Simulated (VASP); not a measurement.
OSZICAR of a VASP run on Sn$_{24}$NO$_{47}$:

OSZICAR:
```
...
RMM:   2    -0.452718354027E+03   -0.14672E+00   -0.30723E-01   458   0.116E+00    0.400E+00
RMM:   3    -0.452580469687E+03    0.13788E+00   -0.46015E-02   464   0.437E-01    0.365E-01
RMM:   4    -0.452588438523E+03   -0.79688E-02   -0.12258E-02   484   0.197E-01    0.218E-01
RMM:   5    -0.452587875397E+03    0.56313E-03   -0.34708E-03   458   0.113E-01    0.148E-01
RMM:   6    -0.452587789162E+03    0.86235E-04   -0.13632E-03   484   0.625E-02    0.320E-02
RMM:   7    -0.452587820145E+03   -0.30984E-04   -0.28324E-04   492   0.267E-02    0.262E-02
RMM:   8    -0.452587818595E+03    0.15502E-05   -0.54941E-05   393   0.131E-02
   3 F= -.45258782E+03 E0= -.45258781E+03  d E =-.250682E+00
       N       E                     dE             d eps       ncg     rms          rms(c)
DAV:   1    -0.452600177697E+03   -0.12358E-01   -0.13599E+01   484   0.906E+00    0.724E-01
RMM:   2    -0.452637612912E+03   -0.37435E-01   -0.30472E-01   458   0.125E+00    0.146E+00
RMM:   3    -0.452628002475E+03    0.96104E-02   -0.31649E-02   488   0.398E-01    0.649E-01
RMM:   4    -0.452625374959E+03    0.26275E-02   -0.53726E-03   461   0.169E-01    0.187E-01
RMM:   5    -0.452624347736E+03    0.10272E-02   -0.49044E-03   458   0.135E-01    0.470E-02
RMM:   6    -0.452624409963E+03   -0.62227E-04   -0.94161E-04   511   0.543E-02    0.292E-02
RMM:   7    -0.452624416664E+03   -0.67008E-05   -0.16258E-04   460   0.217E-02    0.147E-02
RMM:   8    -0.452624419662E+03   -0.29988E-05   -0.31406E-05   318   0.985E-03
   4 F= -.45262442E+03 E0= -.45262441E+03  d E =-.366011E-01
       N       E                     dE             d eps       ncg     rms          rms(c)
DAV:   1    -0.452624420684E+03   -0.40207E-05   -0.57360E-04   492   0.585E-02    0.514E-03
RMM:   2    -0.452624422365E+03   -0.16811E-05   -0.12396E-05   269   0.805E-03    0.110E-02
RMM:   3    -0.452624421784E+03    0.58154E-06   -0.12248E-06   248   0.258E-03    0.421E-03
RMM:   4    -0.452624421707E+03    0.76867E-07   -0.38704E-08    82   0.125E-03
   5 F= -.45262442E+03 E0= -.45262442E+03  d E =-.366031E-01
       N       E                     dE             d eps       ncg     rms          rms(c)
DAV:   1    -0.452627858530E+03   -0.34367E-02   -0.45820E+00   476   0.523E+00    0.383E-01
RMM:   2    -0.452639552456E+03   -0.11694E-01   -0.95602E-02   458   0.697E-01    0.789E-01
RMM:   3    -0.452636829722E+03    0.27227E-02   -0.97341E-03   480   0.216E-01    0.327E-01
RMM:   4    -0.452636295507E+03    0.53421E-03   -0.18087E-03   482   0.878E-02    0.997E-02
RMM:   5    -0.452636019373E+03    0.27613E-03   -0.13559E-03   458   0.707E-02    0.282E-02
RMM:   6    -0.452636037439E+03   -0.18066E-04   -0.22197E-04   490   0.268E-02    0.136E-02
RMM:   7    -0.452636039269E+03   -0.18307E-05   -0.35918E-05   318   0.106E-02
   6 F= -.45263604E+03 E0= -.45263603E+03  d E =-.116176E-01
       N       E                     dE             d eps       ncg     rms          rms(c)
DAV:   1    -0.452636082292E+03   -0.44854E-04   -0.25272E-01   484   0.123E+00    0.888E-02
RMM:   2    -0.452636701991E+03   -0.61970E-03   -0.52742E-03   458   0.164E-01    0.174E-01
RMM:   3    -0.452636588713E+03    0.11328E-03   -0.56415E-04   488   0.509E-02    0.807E-02
RMM:   4    -0.452636551859E+03    0.36854E-04   -0.95084E-05   438   0.209E-02    0.237E-02
RMM:   5    -0.452636537459E+03    0.14400E-04   -0.77805E-05   415   0.169E-02    0.707E-03
RMM:   6    -0.452636538403E+03   -0.94373E-06   -0.11173E-05   269   0.640E-03
   7 F= -.45263654E+03 E0= -.45263653E+03  d E =-.121167E-01
       N       E                     dE             d eps       ncg     rms          rms(c)
DAV:   1    -0.452636786853E+03   -0.24939E-03   -0.26036E+00   482   0.393E+00    0.265E-01
RMM:   2    -0.452641952350E+03   -0.51655E-02   -0.52534E-02   458   0.521E-01    0.343E-01
RMM:   3    -0.452642309223E+03   -0.35687E-03   -0.49647E-03   474   0.158E-01    0.352E-01
RMM:   4    -0.452641476641E+03    0.83258E-03   -0.10643E-03   490   0.645E-02    0.749E-02
RMM:   5    -0.452641369395E+03    0.10725E-03   -0.74499E-04   458   0.527E-02    0.204E-02
RMM:   6    -0.452641382427E+03   -0.13032E-04   -0.12951E-04   452   0.205E-02    0.111E-02
RMM:   7    -0.452641382978E+03   -0.55087E-06   -0.20294E-05   280   0.805E-03
   8 F= -.45264138E+03 E0= -.45264138E+03  d E =-.484457E-02
       N       E                     dE             d eps       ncg     rms          rms(c)
DAV:   1    -0.452641373111E+03    0.93158E-05   -0.43709E-02   548   0.510E-01    0.339E-02
RMM:   2    -0.452641458855E+03   -0.85744E-04   -0.89791E-04   458   0.681E-02    0.385E-02
RMM:   3    -0.452641470257E+03   -0.11402E-04   -0.88698E-05   420   0.208E-02    0.490E-02
RMM:   4    -0.452641454017E+03    0.16240E-04   -0.17699E-05   280   0.847E-03    0.101E-02
RMM:   5    -0.452641452754E+03    0.12634E-05   -0.13834E-05   268   0.719E-03
   9 F= -.45264145E+03 E0= -.45264145E+03  d E =-.491435E-02
       N       E                     dE             d eps       ncg     rms          rms(c)
DAV:   1    -0.452640451691E+03    0.10023E-02   -0.26158E+00   492   0.392E+00    0.252E-01
RMM:   2    -0.452645190396E+03   -0.47387E-02   -0.49711E-02   458   0.501E-01    0.229E-01
RMM:   3    -0.452646099822E+03   -0.90943E-03   -0.44484E-03   471   0.149E-01    0.387E-01
RMM:   4    -0.452645127620E+03    0.97220E-03   -0.10327E-03   502   0.592E-02    0.698E-02
RMM:   5    -0.452645095673E+03    0.31948E-04   -0.57552E-04   458   0.476E-02    0.187E-02
RMM:   6    -0.452645105425E+03   -0.97522E-05   -0.83082E-05   423   0.175E-02
  10 F= -.45264511E+03 E0= -.45264510E+03  d E =-.365267E-02
       N       E                     dE             d eps       ncg     rms          rms(c)
DAV:   1    -0.452643663791E+03    0.14319E-02   -0.96089E-01   500   0.237E+00    0.155E-01
RMM:   2    -0.452645450360E+03   -0.17866E-02   -0.18418E-02   458   0.304E-01    0.156E-01
RMM:   3    -0.452645733439E+03   -0.28308E-03   -0.16640E-03   473   0.907E-02    0.225E-01
RMM:   4    -0.452645406401E+03    0.32704E-03   -0.37891E-04   502   0.360E-02    0.421E-02
RMM:   5    -0.452645393510E+03    0.12891E-04   -0.21041E-04   457   0.288E-02    0.108E-02
RMM:   6    -0.452645397257E+03   -0.37467E-05   -0.30582E-05   297   0.106E-02
  11 F= -.45264540E+03 E0= -.45264539E+03  d E =-.394450E-02
       N       E                     dE             d eps       ncg     rms          rms(c)
DAV:   1    -0.452641040090E+03    0.43534E-02   -0.30830E+00   490   0.428E+00    0.279E-01
RMM:   2    -0.452647087447E+03   -0.60474E-02   -0.60741E-02   458   0.554E-01    0.326E-01
RMM:   3    -0.452647592589E+03   -0.50514E-03   -0.55129E-03   478   0.165E-01    0.359E-01
RMM:   4    -0.452646785970E+03    0.80662E-03   -0.12247E-03   497   0.654E-02    0.750E-02
RMM:   5    -0.452646710276E+03    0.75694E-04   -0.71392E-04   460   0.524E-02    0.218E-02
RMM:   6    -0.452646719969E+03   -0.96927E-05   -0.10455E-04   460   0.197E-02    0.127E-02
RMM:   7    -0.452646720159E+03   -0.19060E-06   -0.16959E-05   272   0.781E-03
  12 F= -.45264672E+03 E0= -.45264672E+03  d E =-.132290E-02
       N       E                     dE             d eps       ncg     rms          rms(c)
DAV:   1    -0.452646527651E+03    0.19232E-03   -0.19044E-01   500   0.106E+00    0.692E-02
RMM:   2    -0.452646897061E+03   -0.36941E-03   -0.37005E-03   458   0.137E-01    0.815E-02
RMM:   3    -0.452646924929E+03   -0.27868E-04   -0.32511E-04   472   0.406E-02    0.884E-02
RMM:   4    -0.452646876020E+03    0.48910E-04   -0.74186E-05   383   0.161E-02    0.185E-02
RMM:   5    -0.452646871061E+03    0.49586E-05   -0.42141E-05   354   0.129E-02
  13 F= -.45264687E+03 E0= -.45264687E+03  d E =-.147380E-02
       N       E                     dE             d eps       ncg     rms          rms(c)
DAV:   1    -0.452647008560E+03   -0.13254E-03   -0.25126E-01   468   0.125E+00    0.111E-01
RMM:   2    -0.452648331954E+03   -0.13234E-02   -0.61028E-03   458   0.177E-01    0.378E-01
RMM:   3    -0.452647434076E+03    0.89788E-03   -0.62345E-04   468   0.579E-02    0.599E-02
RMM:   4    -0.452647489770E+03   -0.55694E-04   -0.12259E-04   453   0.236E-02    0.272E-02
RMM:   5    -0.452647471348E+03    0.18422E-04   -0.80023E-05   411   0.172E-02    0.790E-03
RMM:   6    -0.452647472238E+03   -0.88937E-06   -0.14163E-05   269   0.712E-03
  14 F= -.45264747E+03 E0= -.45264747E+03  d E =-.601177E-03
       N       E                     dE             d eps       ncg     rms          rms(c)
DAV:   1    -0.452647471386E+03   -0.37449E-07   -0.69753E-04   484   0.662E-02    0.711E-03
RMM:   2    -0.452647476948E+03   -0.55624E-05   -0.22064E-05   276   0.103E-02    0.256E-02
RMM:   3    -0.452647472816E+03    0.41319E-05   -0.26935E-06   242   0.349E-03    0.368E-03
RMM:   4    -0.452647473152E+03   -0.33577E-06   -0.35170E-07   119   0.169E-03
  15 F= -.45264747E+03 E0= -.45264747E+03  d E =-.602091E-03
       N       E                     dE             d eps       ncg     rms          rms(c)
DAV:   1    -0.452647503523E+03   -0.30706E-04   -0.17656E-01   468   0.104E+00    0.693E-02
RMM:   2    -0.452647821435E+03   -0.31791E-03   -0.35098E-03   458   0.138E-01    0.667E-02
RMM:   3    -0.452647882418E+03   -0.60984E-04   -0.32800E-04   477   0.414E-02    0.108E-01
RMM:   4    -0.452647803323E+03    0.79096E-04   -0.72731E-05   393   0.169E-02    0.207E-02
RMM:   5    -0.452647798609E+03    0.47137E-05   -0.53533E-05   408   0.141E-02
  16 F= -.45264780E+03 E0= -.45264779E+03  d E =-.325457E-03
```

Which electronic solver shows in the log?

Each ionic step opens with blocked Davidson (DAV) and goes on with RMM-DIIS (RMM). The INCAR had ALGO = Fast.

Can the final energy be trusted as converged?

Self-consistency was reached. It stopped with EDIFF = 1E-5, NELM = 100, NSW = 60 and EDIFFG = -0.03 after 16 ionic steps (PBE GGA, plane waves, VASP's PBE PAW potentials (set 64)).  The cell is charged, with a uniform compensating background. The supercell is sampled at Γ alone, which is coarse: total energies, pressure and levels can be off, energies of defects by several tenths of an eV.

The cell is a supercell with a defect, built from SnO2 (rutile): N_O, charge +1. The run is not spin-polarised, so no state with unpaired spins was tried.
